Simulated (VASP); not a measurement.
Here is the system:

```xyz
12
Lattice="0.0000 4.9017 4.9017 4.9017 0.0000 4.9017 4.9017 4.9017 0.0000" Properties=species:S:1:pos:R:3 pbc="T T T"
Ti     3.6763     3.6763     1.2254
Ti     3.6763     1.2254     3.6763
Ti     1.2254     1.2254     1.2254
Ti     1.2254     3.6763     3.6763
S      3.6525     3.6525     3.6525
S      8.6017     6.1034     6.1034
S      6.1509     6.1509     3.6525
S      6.1034     8.6017     6.1034
S      3.6525     6.1509     6.1509
S      8.6017     8.6017     8.6017
S      6.1509     3.6525     6.1509
S      6.1034     6.1034     8.6017
```

Level of theory: r2SCAN meta-GGA, VASP's PBE PAW potentials (set 64) (plane waves; VASP). Settings: 400 eV cut-off, 6×6×6 Γ-centred mesh, tetrahedra with Blöchl corrections, potentials Ti_sv S.

Q: What does the run give for the energy per atom (σ→0), band gap (over mesh and band path) with the smallest direct gap where there is one?

A: 
The band gap (over mesh and band path) is none (metal, semimetal or under 0.01 eV). The energy per atom (σ→0) is -11.144 eV/atom.

Total energies compare only between runs with the same potentials, cut-off and functional.

The structure comes from a computed database's TiS2 entry (Fd-3m); how it stands against other phases isn't given here. It was relaxed first.
